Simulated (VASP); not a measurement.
Here is the system:

```
AlAs
1.0
    4.00559     0.00000     0.00000
   -2.00280     3.46894     0.00000
    0.00000     0.00000     6.58174
Al As
2 2
Direct
  0.33333   0.66667   0.00067
  0.66667   0.33333   0.50067
  0.33333   0.66667   0.37533
  0.66667   0.33333   0.87533
```

The numbers are results of r2SCAN meta-GGA, VASP's PBE PAW potentials (set 64) (plane waves; VASP 6.6.1), not measurements. Run with 400 eV cut-off, 7×7×4 Γ-centred mesh, tetrahedra with Blöchl corrections, potentials Al As.

The cores are frozen, which limits the accuracy of field gradients.

Give the principal components of the electric field gradient (V/Å²) and the asymmetry η at each nucleus.

```json
[
 {"atom": "Al1", "Vxx": "-0.6", "Vyy": "-0.6", "Vzz": "1.2", "η": "0.00"},
 {"atom": "Al2", "Vxx": "-0.6", "Vyy": "-0.6", "Vzz": "1.2", "η": "0.00"},
 {"atom": "As3", "Vxx": "-4.0", "Vyy": "-4.0", "Vzz": "8.0", "η": "0.00"},
 {"atom": "As4", "Vxx": "-4.0", "Vyy": "-4.0", "Vzz": "8.0", "η": "0.00"}
]
```

The structure comes from a computed database's AlAs entry (P6_3mc); how it stands against other phases isn't given here. It was relaxed first.
